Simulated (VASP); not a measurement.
Computed with PBEsol GGA, VASP's PBE PAW potentials (set 64) (plane waves; VASP).

A VASP calculation is set up with these files.

### KPOINTS
```
Automatic
0
Gamma
4 7 1
```

### INCAR
```
! general
SYSTEM=SiO2(110) slab
PREC  =Normal
ENCUT =450
LREAL =Auto
LASPH =.TRUE.

! electronic loop
EDIFF =1E-6
NELM  =100
NELMIN=4
ALGO  =Normal

! smearing
ISMEAR=0
SIGMA =0.05

! functional
GGA   =PS

! output
LWAVE =.FALSE.
LCHARG=.FALSE.
LORBIT=11
LVHAR =.TRUE.

! other
LDIPOL=.TRUE.
IDIPOL=3
DIPOL =0.5 0.5 0.5
```

File POSCAR:
```
SiO2(110) slab
1
    5.9308757982     0.0000000000     0.0000000000
    0.0000000000     2.6841560253     0.0000000000
    0.0000000000     0.0000000000    26.9111367504
O Si
16 8
Direct
  0.2500000000   0.0000000000   0.2895456704
  0.7500000000   0.0000000000   0.4037738196
  0.5650670671   0.5000000000   0.3302556856
  0.9349329329   0.5000000000   0.3302556856
  0.2500000000   0.0000000000   0.3758053014
  0.2500000000   0.0000000000   0.5106298731
  0.0540207378   0.5000000000   0.4441145826
  0.4459792622   0.5000000000   0.4441145826
  0.7500000000   0.0000000000   0.4893701269
  0.7500000000   0.0000000000   0.6241946986
  0.5540207378   0.5000000000   0.5558854174
  0.9459792622   0.5000000000   0.5558854174
  0.2500000000   0.0000000000   0.5962261804
  0.0650670671   0.5000000000   0.6697443144
  0.4349329329   0.5000000000   0.6697443144
  0.7500000000   0.0000000000   0.7104543296
  0.7500000000   0.0000000000   0.3408176034
  0.2500000000   0.5000000000   0.3267715279
  0.2500000000   0.0000000000   0.4407527395
  0.7500000000   0.5000000000   0.4481058905
  0.7500000000   0.0000000000   0.5592472605
  0.2500000000   0.5000000000   0.5518941095
  0.2500000000   0.0000000000   0.6591823966
  0.7500000000   0.5000000000   0.6732284721
```

POTCAR, in this order: O Si (PBE.64 set). Program: vasp_std. Read from the step before: WAVECAR.

The run wrote:

OUTCAR:
```
 ion  position               nearest neighbor table
   1  0.250  0.000  0.290-  18 1.67  18 1.67
   2  0.750  0.000  0.404-  17 1.69  20 1.80  20 1.80
   3  0.565  0.500  0.330-  17 1.76  17 1.76  18 1.87
   4  0.935  0.500  0.330-  17 1.76  17 1.76  18 1.87
   5  0.250  0.000  0.376-  19 1.75  18 1.88  18 1.88
   6  0.250  0.000  0.511-  22 1.74  22 1.74  19 1.88
   7  0.054  0.500  0.444-  19 1.78  19 1.78  20 1.81
   8  0.446  0.500  0.444-  19 1.78  19 1.78  20 1.81
   9  0.750  0.000  0.489-  20 1.74  20 1.74  21 1.88
  10  0.750  0.000  0.624-  21 1.75  24 1.88  24 1.88
  11  0.554  0.500  0.556-  21 1.78  21 1.78  22 1.81
  12  0.946  0.500  0.556-  21 1.78  21 1.78  22 1.81
  13  0.250  0.000  0.596-  23 1.69  22 1.80  22 1.80
  14  0.065  0.500  0.670-  23 1.76  23 1.76  24 1.87
  15  0.435  0.500  0.670-  23 1.76  23 1.76  24 1.87
  16  0.750  0.000  0.710-  24 1.67  24 1.67
  17  0.750  0.000  0.341-   2 1.69   3 1.76   4 1.76   3 1.76   4 1.76
  18  0.250  0.500  0.327-   1 1.67   1 1.67   4 1.87   3 1.87   5 1.88   5 1.88
  19  0.250  0.000  0.441-   5 1.75   7 1.78   8 1.78   7 1.78   8 1.78   6 1.88
  20  0.750  0.500  0.448-   9 1.74   9 1.74   2 1.80   2 1.80   8 1.81   7 1.81
  21  0.750  0.000  0.559-  10 1.75  11 1.78  12 1.78  11 1.78  12 1.78   9 1.88
  22  0.250  0.500  0.552-   6 1.74   6 1.74  13 1.80  13 1.80  12 1.81  11 1.81
  23  0.250  0.000  0.659-  13 1.69  14 1.76  15 1.76  14 1.76  15 1.76
  24  0.750  0.500  0.673-  16 1.67  16 1.67  14 1.87  15 1.87  10 1.88  10 1.88
  LATTYP: Found a simple orthorhombic cell.
 ALAT       =     2.6841560253
 B/A-ratio  =     2.2095868281
 C/A-ratio  =    10.0259211822
 Subroutine PRICEL returns:
 Original cell was already a primitive cell.
 Subroutine GETGRP returns: Found  8 space group operations
The static configuration has the point symmetry C_2h.
 The point group associated with its full space group is D_2h.
The dynamic configuration has the point symmetry C_2h.
 Subroutine INISYM returns: Found  8 space group operations
 Subroutine IBZKPT returns following result:
 Found     12 irreducible k-points:

 Following reciprocal coordinates:
...
```

### OSZICAR
```
       N       E                     dE             d eps       ncg     rms          rms(c)
DAV:   1    -0.193349589736E+03   -0.19335E+03   -0.10379E-04  2168   0.520E-02    0.181E-02
DAV:   2    -0.193349580884E+03    0.88518E-05   -0.41996E-05  2201   0.364E-02    0.366E-03
DAV:   3    -0.193349581576E+03   -0.69157E-06   -0.94467E-06  2211   0.128E-02    0.269E-03
DAV:   4    -0.193349581421E+03    0.15539E-06   -0.58347E-07  1232   0.494E-03
   1 F= -.19334958E+03 E0= -.19334958E+03  d E =-.552836E-13
```

**OUTCAR**
```
------------------------ aborting loop because EDIFF is reached ----------------------------------------
  FORCE on cell =-STRESS in cart. coord.  units (eV):
  Direction    XX          YY          ZZ          XY          YZ          ZX
  --------------------------------------------------------------------------------------
  Total        0.3140252    -12.9681114     -1.8308587      0.0000000      0.0000000     -0.0000000
  in kB        1.1744010    -48.4985425     -6.8471019      0.0000000      0.0000000     -0.0000000
  external PRESSURE =     -18.0570811 kB  Pullay stress =       0.0000000 kB
  volume of cell :      428.41
      direct lattice vectors                 reciprocal lattice vectors
     5.930875798  0.000000000  0.000000000     0.168609162  0.000000000  0.000000000
     0.000000000  2.684156025  0.000000000     0.000000000  0.372556584  0.000000000
     0.000000000  0.000000000 26.911136750     0.000000000  0.000000000  0.037159337
 POSITION                                       TOTAL-FORCE (eV/Angst)
 -----------------------------------------------------------------------------------
      1.48272      0.00000      7.79200        -0.000000     -0.000000      0.040954
      4.44816      0.00000     10.86601        -0.000000     -0.000000      0.001597
      3.35134      1.34208      8.88756        -0.006139     -0.000000      0.017063
      5.54497      1.34208      8.88756         0.006139     -0.000000      0.017063
      1.48272      0.00000     10.11335        -0.000000     -0.000000     -0.066292
      1.48272      0.00000     13.74163        -0.000000     -0.000000     -0.007328
      0.32039      1.34208     11.95163         0.013651     -0.000000      0.048775
      2.64505      1.34208     11.95163        -0.013651     -0.000000      0.048775
      4.44816      0.00000     13.16951        -0.000000     -0.000000      0.007328
      4.44816      0.00000     16.79779        -0.000000     -0.000000      0.066292
      3.28583      1.34208     14.95951         0.013651      0.000000     -0.048775
      5.61049      1.34208     14.95951        -0.013651     -0.000000     -0.048775
      1.48272      0.00000     16.04512        -0.000000     -0.000000     -0.001597
      0.38590      1.34208     18.02358        -0.006139     -0.000000     -0.017063
      2.57953      1.34208     18.02358         0.006139     -0.000000     -0.017063
      4.44816      0.00000     19.11913        -0.000000     -0.000000     -0.040954
      4.44816      0.00000      9.17179        -0.000000     -0.000000     -0.023920
      1.48272      1.34208      8.79379        -0.000000     -0.000000     -0.045212
      1.48272      0.00000     11.86116        -0.000000     -0.000000     -0.028557
      4.44816      1.34208     12.05904        -0.000000     -0.000000     -0.028508
      4.44816      0.00000     15.04998        -0.000000     -0.000000      0.028557
      1.48272      1.34208     14.85210        -0.000000      0.000000      0.028508
      1.48272      0.00000     17.73935        -0.000000     -0.000000      0.023920
      4.44816      1.34208     18.11734        -0.000000     -0.000000      0.045212
 -----------------------------------------------------------------------------------
    total drift:                                0.000000      0.000000     -0.000000
  FREE ENERGIE OF THE ION-ELECTRON SYSTEM (eV)
  ---------------------------------------------------
  free  energy   TOTEN  =      -193.3495814205 eV

  energy  without entropy=     -193.3495814205  energy(sigma->0) =     -193.34958142

 total charge

# of ion       s       p       d       tot
------------------------------------------
    1        1.568   3.616   0.000   5.184
    2        1.555   3.691   0.000   5.246
    3        1.562   3.617   0.000   5.180
    4        1.562   3.617   0.000   5.180
    5        1.556   3.613   0.000   5.169
    6        1.556   3.664   0.000   5.220
    7        1.554   3.663   0.000   5.216
    8        1.554   3.663   0.000   5.216
    9        1.556   3.664   0.000   5.220
   10        1.556   3.613   0.000   5.169
   11        1.554   3.663   0.000   5.216
   12        1.554   3.663   0.000   5.216
   13        1.555   3.691   0.000   5.246
   14        1.562   3.617   0.000   5.180
   15        1.562   3.617   0.000   5.180
   16        1.568   3.616   0.000   5.184
   17        0.616   0.882   0.000   1.498
   18        0.607   0.862   0.000   1.468
   19        0.592   0.865   0.000   1.456
   20        0.589   0.871   0.000   1.461
   21        0.592   0.865   0.000   1.456
   22        0.589   0.871   0.000   1.461
   23        0.616   0.882   0.000   1.498
   24        0.607   0.862   0.000   1.468
--------------------------------------------------
tot         29.740  65.247   0.000  94.987
```
(Selected blocks of OUTCAR.)

This is a static run at fixed positions and cell: the electronic loop converged, but the atoms are not fully relaxed, with forces up to 0.066 eV/Å left.  At this cut-off the stress carries a Pulay error, which pulls relaxed volumes low.

The cell is a thin slab with vacuum, built from SiO2 (rutile, stishovite, a high-pressure form): (110) face.
